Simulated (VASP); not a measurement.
Given:

```xyz
8
Lattice="5.6935 0.0000 0.0000 0.0000 3.6637 0.0000 0.0000 0.0000 6.4136" Properties=species:S:1:pos:R:3 pbc="T T T"
Ge     4.5910     2.7478     3.7122
Ge     1.1025     0.9159     2.7014
Ge     3.9493     0.9159     0.5054
Ge     1.7442     2.7478     5.9082
Ir     5.6808     2.7478     1.3434
Ir     0.0127     0.9159     5.0702
Ir     2.8594     0.9159     4.5502
Ir     2.8341     2.7478     1.8634
```

Level of theory: LDA (Ceperley-Alder, Perdew-Zunger), VASP's LDA PAW potentials (set 64) (plane waves; VASP). Run with 300 eV cut-off, 3×5×3 Γ-centred mesh, Fermi-Dirac smearing of 0.10 eV, potentials Ge_d Ir.

At this cut-off the stress carries a Pulay error, which pulls relaxed volumes low. Unless said otherwise, spin-orbit coupling is left out, though it shifts the bands of the heavy elements here.

**Question.** What does the run give for the energy per atom (σ→0), pressure, largest force, band gap (on the k-mesh) with the smallest direct gap where there is one?

**Answer.** 
```yaml
band gap (on the k-mesh): none (metal, semimetal or under 0.01 eV)
energy per atom (σ→0): -8.016 eV/atom
pressure: -179.8 kbar
largest_force: 0.216 eV/Å
```

Only differences to runs with the same potentials and settings are physical.

The structure comes from a computed database's GeIr entry; how it stands against other phases isn't given here. The cell was not relaxed at this level. The k-mesh is coarse (spacing up to 0.37 per Å, 2π included), so the numbers may not be converged in it.
